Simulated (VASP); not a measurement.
# Band-edge properties of AsP, part 2 of 3

Wanted: where the band edges of AsP lie, how heavy the carriers are and how strain moves the gap. The cell is generated by rule, not measured, and may not be a known phase.

VASP 6.6.1, plane waves and PAW; the level of theory is named at each step.

So far. Step 3 (Bands on a dense mesh): At 20.8 GPa the cell is away from the equilibrium volume of this level: left free, it would expand.

The structure was built from a prototype and need not be the compound's stable phase.

### 4. Bands with spin-orbit coupling

This step: PBEsol, spin-orbit coupling; plane waves and PAW (As, P); invented cell (VASP 6.6.1).

Spin-orbit coupling can split and shift the band edges, more so for heavy elements, so the bands are solved again with spinors.

INCAR

```
SYSTEM = AsP
PREC = Accurate
ENCUT = 400
EDIFF = 1E-06
NELM = 100
ISMEAR = 0
SIGMA = 0.02
LREAL = .FALSE.
ALGO = Normal
GGA = PS
LNONCOLLINEAR = .TRUE.
MAGMOM = 0 0 0 0 0 0
NBANDS = 22
GGA_COMPAT = .FALSE.
LASPH = .TRUE.
LSORBIT = .TRUE.
LORBIT = 11
LWAVE = .FALSE.
LCHARG = .FALSE.
KPAR = 4
ISIF = 2
```

POSCAR

```
AsP
1.0
    0.0000000000      2.6442600000      2.6442600000
    2.6442600000      0.0000000000      2.6442600000
    2.6442600000      2.6442600000      0.0000000000
As P
1 1
Direct
    0.0000000000      0.0000000000      0.0000000000
    0.2500000000      0.2500000000      0.2500000000
```

KPOINTS

```
Automatic mesh
0
Gamma
10 10 10
0 0 0
```

KPOINTS_OPT

```
Line mode
16
Line-mode
Reciprocal
  0.00000000   0.00000000   0.00000000 GAMMA
  0.50000000   0.00000000   0.50000000 X

  0.50000000   0.00000000   0.50000000 X
  0.50000000   0.25000000   0.75000000 W

  0.50000000   0.25000000   0.75000000 W
  0.37500000   0.37500000   0.75000000 K

  0.37500000   0.37500000   0.75000000 K
  0.00000000   0.00000000   0.00000000 GAMMA

  0.00000000   0.00000000   0.00000000 GAMMA
  0.50000000   0.50000000   0.50000000 L

  0.50000000   0.50000000   0.50000000 L
  0.62500000   0.25000000   0.62500000 U

  0.62500000   0.25000000   0.62500000 U
  0.50000000   0.25000000   0.75000000 W

  0.50000000   0.25000000   0.75000000 W
  0.50000000   0.50000000   0.50000000 L

  0.50000000   0.50000000   0.50000000 L
  0.37500000   0.37500000   0.75000000 K

  0.62500000   0.25000000   0.62500000 U
  0.50000000   0.00000000   0.50000000 X
```

PAW data sets: As and P (PBE family, release 64).

The run is started by

```console
mpirun -np 4 vasp_ncl
```

Output:

```text
[... set-up lines as in an earlier step ...]
 entering main loop
       N       E                     dE             d eps       ncg     rms          rms(c)
DAV:   1     0.243626969582E+02    0.24363E+02   -0.35355E+03  3212   0.634E+02
DAV:   2    -0.784963129425E+01   -0.32212E+02   -0.30845E+02  4304   0.127E+02
DAV:   3    -0.939141687397E+01   -0.15418E+01   -0.15162E+01  4202   0.247E+01
DAV:   4    -0.940372531556E+01   -0.12308E-01   -0.12301E-01  3740   0.267E+00
DAV:   5    -0.940385775335E+01   -0.13244E-03   -0.13243E-03  3938   0.272E-01    0.784E+00
DAV:   6    -0.932421858496E+01    0.79639E-01   -0.47193E-02  3744   0.133E+00    0.467E+00
DAV:   7    -0.929689461062E+01    0.27324E-01   -0.46285E-02  3864   0.130E+00    0.503E-01
DAV:   8    -0.929600091594E+01    0.89369E-03   -0.38131E-03  3596   0.433E-01    0.196E-01
DAV:   9    -0.929601190992E+01   -0.10994E-04   -0.40115E-04  3808   0.123E-01    0.631E-02
DAV:  10    -0.929599614970E+01    0.15760E-04   -0.31187E-05  3638   0.380E-02    0.163E-02
DAV:  11    -0.929599407047E+01    0.20792E-05   -0.79380E-06  3838   0.187E-02    0.521E-03
DAV:  12    -0.929599399465E+01    0.75822E-07   -0.81325E-07  2110   0.563E-03
   1 F= -.92959940E+01 E0= -.92958226E+01  d E =-.342699E-03  mag=    -0.0000     0.0000    -0.0000
 Start KPOINTS_OPT (optional k-point list driver)
k-point batch [1-73\160]
       N       E                     dE             ncg
DAV:   1     0.243284780655E+04   -0.13310E+05     3212
DAV:   2     0.129615699042E+03   -0.23032E+04     4410
DAV:   3     0.174079408521E+02   -0.11221E+03     4174
DAV:   4     0.165421699223E+02   -0.86577E+00     3752
DAV:   5     0.165331081951E+02   -0.90617E-02     3988
DAV:   6     0.165329545912E+02   -0.15360E-03     3844
DAV:   7     0.165329517449E+02   -0.28463E-05     3402
DAV:   8     0.165329515026E+02   -0.24227E-06     2794
[...]
k-point batch [147-160\160]
       N       E                     dE             ncg
DAV:   1     0.189685124434E+05   -0.43706E+04      616
DAV:   2     0.185625141891E+05   -0.40600E+03      874
DAV:   3     0.185462900881E+05   -0.16224E+02      904
DAV:   4     0.185461865590E+05   -0.10353E+00      822
DAV:   5     0.185461854529E+05   -0.11062E-02      828
DAV:   6     0.185461854348E+05   -0.18120E-04      830
DAV:   7     0.185461854345E+05   -0.29036E-06      726
```

Run time: 51 s. Hardware: 4 MPI ranks of Intel Xeon Platinum 8488C (Sapphire Rapids), shared host; peak memory 1.1 GiB.

From OUTCAR (step 4):

```text
The static configuration has the point symmetry T_d .

 Found     73 irreducible k-points:

   k-points           NKPTS =     73   k-points in BZ     NKDIM =     73   number of bands    NBANDS=     22

   NELECT =      10.0000    total number of electrons

 E-fermi :   7.0986

 k-point     1 :       0.0000    0.0000    0.0000
  band No.  band energies     occupation
    ...
      8       3.9952      1.00000
      9       4.4289      1.00000
     10       4.4289      1.00000
     11       7.0831      0.86345
     12       7.0831      0.86345
     13       7.2578      0.00000
     14       7.2578      0.00000
     15       7.2578      0.00000
     16       7.2578      0.00000
     17      12.7431      0.00000
    ...

 k-point     2 :       0.1000    0.0000    0.0000
  band No.  band energies     occupation
    ...
      6       3.6632      1.00000
      7       3.7990      1.00000
      8       3.7998      1.00000
      9       5.4719      1.00000
     10       5.4719      1.00000
     11       7.4111      0.00000
     12       7.4111      0.00000
     13       7.5429      0.00000
     14       7.5443      0.00000
     15       7.7312      0.00000
    ...

  Total        4.7688458      4.7688458      4.7688458      0.0000000      0.0000000     -0.0000000
  in kB      206.6243022    206.6243022    206.6243022      0.0000000      0.0000000     -0.0000000
  external PRESSURE =     206.6243022 kB  Pullay stress =       0.0000000 kB

 POSITION                                       TOTAL-FORCE (eV/Angst)
 -----------------------------------------------------------------------------------
      0.00000      0.00000      0.00000         0.000000      0.000000     -0.000000
      1.32213      1.32213      1.32213        -0.000000     -0.000000      0.000000
 -----------------------------------------------------------------------------------
    total drift:                               -0.000001     -0.000001     -0.000001

  FREE ENERGIE OF THE ION-ELECTRON SYSTEM (eV)
  ---------------------------------------------------
  free  energy   TOTEN  =        -9.2959939947 eV

  energy  without entropy=       -9.2956512953  energy(sigma->0) =       -9.29582264

 Spin-Orbit-Coupling matrix elements
 Ion:    1  E_soc:     -0.0238991
 Ion:    2  E_soc:     -0.0013003

 total charge
# of ion       s       p       d       tot
------------------------------------------
    1        1.313   1.430   0.120   2.862
    2        1.115   1.370   0.000   2.485
--------------------------------------------------
tot          2.428   2.800   0.120   5.347

 magnetization (x)
# of ion       s       p       d       tot
------------------------------------------
    1       -0.000   0.000   0.000  -0.000
    2       -0.000   0.000   0.000  -0.000
--------------------------------------------------
tot         -0.000   0.000   0.000  -0.000

 magnetization (y)
# of ion       s       p       d       tot
------------------------------------------
    1       -0.000   0.000   0.000  -0.000
    2        0.000   0.000   0.000   0.000
--------------------------------------------------
tot         -0.000   0.000   0.000  -0.000

 magnetization (z)
# of ion       s       p       d       tot
------------------------------------------
    1        0.000  -0.000   0.000  -0.000
    2        0.000  -0.000   0.000  -0.000
--------------------------------------------------
tot          0.000  -0.000   0.000  -0.000

[... 6 parts as in an earlier step ...]

[... 6 further parts left out ...]
```

LASPH is switched on together with spin-orbit coupling, so the change from the scalar run holds both.

Numbers from this step:

```
SCF cycles              : 12
bands                   : 22
irreducible k-points    : 73
free energy (TOTEN)     : -9.296 eV
energy at zero smearing : -9.296 eV
Fermi energy            : 7.099 eV
pressure                : 20.66 GPa
```

The spin moment in the PAW sphere vanishes on all atoms.

On-site spin-orbit energy by atom:

```tsv
atom	on-site spin-orbit energy (eV)
As1	-0.0239
P2	-0.0013
```

The electronic bands at the labelled points (eV, zero at the Fermi level; # counts the bands kept):

```tsv
point	#5	#6	#7	#8	#9	#10	#11	#12
Γ	-3.10	-3.10	-2.67	-2.67	-0.02	-0.02	0.16	0.16
0.53 of the way	-5.12	-5.12	-1.39	-1.39	0.34	0.34	3.55	3.55
X	-6.02	-6.02	-1.56	-1.56	-1.47	-1.47	7.06	7.06
0.53 of the way	-6.49	-6.49	-0.27	-0.26	-0.15	-0.09	5.10	5.14
W	-6.80	-6.79	1.74	1.77	2.23	2.42	2.44	2.44
0.53 of the way	-6.14	-6.09	-0.18	-0.15	1.91	1.96	3.88	3.93
K	-5.63	-5.63	-1.11	-1.11	1.83	1.88	5.00	5.05
0.53 of the way	-3.87	-3.87	-0.54	-0.51	1.24	1.26	1.44	1.48
Γ	-3.10	-3.10	-2.67	-2.67	-0.02	-0.02	0.16	0.16
0.47 of the way	-3.83	-3.83	-1.76	-1.76	1.06	1.06	1.18	1.18
L	-4.40	-4.40	-2.33	-2.33	1.39	1.39	1.48	1.48
0.53 of the way	-5.03	-5.03	-0.74	-0.72	1.93	1.94	2.90	2.90
U	-5.63	-5.63	-1.11	-1.11	1.83	1.88	5.00	5.05
0.47 of the way	-6.14	-6.09	-0.18	-0.15	1.91	1.96	3.88	3.93
W	-6.80	-6.79	1.74	1.77	2.23	2.42	2.44	2.44
0.47 of the way	-5.43	-5.38	0.06	0.10	1.22	1.28	3.59	3.64
L	-4.40	-4.40	-2.33	-2.33	1.39	1.39	1.48	1.48
0.47 of the way	-4.93	-4.93	-0.80	-0.77	1.65	1.66	2.59	2.59
K	-5.63	-5.63	-1.11	-1.11	1.83	1.88	5.00	5.05
jump to U	-5.63	-5.63	-1.11	-1.11	1.83	1.88	5.00	5.05
0.47 of the way	-5.94	-5.93	-1.40	-1.39	-0.33	-0.29	6.20	6.26
X	-6.02	-6.02	-1.56	-1.56	-1.47	-1.47	7.06	7.06
```

Of the projections kept (As, P), the largest for each band there; the rest of the weight can lie on other orbitals:

```tsv
point	#5	#6	#7	#8	#9	#10	#11	#12
Γ	As 0.51	As 0.51	As 0.50	As 0.50	As 0.55	As 0.55	As 0.59	As 0.59
X	As 0.52	As 0.52	P 0.52	P 0.52	As 0.64	As 0.64	As 0.54	As 0.54
W	P 0.52	P 0.51	P 0.69	P 0.69	As 0.73	As 0.73	P 0.71	P 0.71
K	As 0.52	As 0.52	As 0.55	As 0.55	As 0.51	P 0.51	As 0.55	As 0.55
Γ	As 0.51	As 0.51	As 0.50	As 0.50	As 0.55	As 0.55	As 0.59	As 0.59
L	As 0.51	As 0.51	As 0.51	As 0.51	As 0.60	As 0.60	As 0.61	As 0.61
```

### 5. Orbitals for bands with HSE06

This step: PBE; plane waves and PAW (As, P); invented cell (VASP 6.6.1).

The hybrid starts from PBE orbitals, which saves many expensive cycles.

INCAR

```
SYSTEM = AsP
PREC = Accurate
ENCUT = 400
EDIFF = 1E-05
NELM = 100
ISMEAR = 0
SIGMA = 0.02
LREAL = .FALSE.
ALGO = Normal
GGA = PE
NBANDS = 11
LORBIT = 11
LWAVE = .TRUE.
LCHARG = .FALSE.
KPAR = 4
```

POSCAR is that of step 4.

KPOINTS

```
Automatic mesh
0
Gamma
6 6 6
0 0 0
```

The run is started by

```console
mpirun -np 4 vasp_std
```

Output:

```text
[banner, memory and clock lines left out]
running    4 mpi-ranks, on    1 nodes
 distrk:  each k-point on    1 cores,    4 groups
 distr:  one band on    1 cores,    1 groups

 POSCAR found type information on POSCAR AsP
 POSCAR found :  2 types and       2 ions
 LDA part: xc-table for (Slater+PW92), standard interpolation
 POSCAR, INCAR and KPOINTS ok, starting setup
 FFT: planning ... GRIDC
 FFT: planning ... GRID_SOFT
 FFT: planning ... GRID
 WAVECAR not read
 entering main loop
       N       E                     dE             d eps       ncg     rms          rms(c)
DAV:   1     0.184361740339E+02    0.18436E+02   -0.39348E+03   352   0.627E+02
DAV:   2    -0.731072644665E+01   -0.25747E+02   -0.24910E+02   474   0.107E+02
DAV:   3    -0.830952187369E+01   -0.99880E+00   -0.98567E+00   443   0.193E+01
DAV:   4    -0.831581538932E+01   -0.62935E-02   -0.62924E-02   421   0.185E+00
DAV:   5    -0.831587365459E+01   -0.58265E-04   -0.58263E-04   447   0.170E-01    0.783E+00
DAV:   6    -0.822330923945E+01    0.92564E-01   -0.14532E-01   399   0.165E+00    0.468E+00
DAV:   7    -0.819887921349E+01    0.24430E-01   -0.65163E-02   420   0.128E+00    0.868E-01
DAV:   8    -0.819753923429E+01    0.13400E-02   -0.78585E-03   387   0.451E-01    0.970E-02
DAV:   9    -0.819752958494E+01    0.96494E-05   -0.49387E-04   415   0.153E-01    0.414E-02
DAV:  10    -0.819752307415E+01    0.65108E-05   -0.32957E-05   378   0.332E-02
   1 F= -.81975231E+01 E0= -.81966220E+01  d E =-.180217E-02
 writing wavefunctions
```

Run time: 2.4 s. Hardware: 4 MPI ranks; peak memory 0.51 GiB.

OUTCAR, selected parts (step 5):

```text
   k-points           NKPTS =     16   k-points in BZ     NKDIM =     16   number of bands    NBANDS=     11

   NELECT =      10.0000    total number of electrons

 E-fermi :   7.6550

 k-point     1 :       0.0000    0.0000    0.0000
  band No.  band energies     occupation
    ...
      4       4.0194      2.00000
      5       4.5263      2.00000
      6       7.3109      2.00000
      7       7.3109      2.00000
      8       7.3109      2.00000
      9      12.9977      0.00000
     10      14.5094      0.00000
     11      14.5094      0.00000

  Total        5.5334120      5.5334120      5.5334120      0.0000000      0.0000000      0.0000000
  in kB      239.7513849    239.7513849    239.7513849      0.0000000      0.0000000      0.0000000
  external PRESSURE =     239.7513849 kB  Pullay stress =       0.0000000 kB

 POSITION                                       TOTAL-FORCE (eV/Angst)
 -----------------------------------------------------------------------------------
      0.00000      0.00000      0.00000         0.000000     -0.000000     -0.000000
      1.32213      1.32213      1.32213        -0.000000      0.000000      0.000000
 -----------------------------------------------------------------------------------
    total drift:                               -0.000001     -0.000001     -0.000001

  FREE ENERGIE OF THE ION-ELECTRON SYSTEM (eV)
  ---------------------------------------------------
  free  energy   TOTEN  =        -8.1975230742 eV

  energy  without entropy=       -8.1957209081  energy(sigma->0) =       -8.19662199

[... 6 parts as in an earlier step ...]

[... 10 further parts left out ...]
```

The k-mesh is coarse for a metal.

Numbers from this step:

```yaml
scf_cycles: 10
bands: 11
irreducible_k_points: 16
free_energy_toten: -8.198 eV
energy_at_zero_smearing: -8.197 eV
fermi_energy: 7.655 eV
pressure: 23.98 GPa
```

The run ends at a pressure of 23.98 GPa.

[end of part 2 of 3]

[Lines on the potential files, build, host, timing and source positions are cut from VASP's logs without a mark.]

[Logs are printed without paths, hosts, clocks, repeated set-up lines and the standing remarks that a program may print on its own settings, such as how far it seeks lower states.]

[Hosts, paths, dates, database ids (printed as entryN), source tags and the programs' standing remarks are cut or masked in the printed files.]

[In band tables of VASP the shares of atoms and orbitals are scaled to a sum of 1 inside the atoms' spheres.]
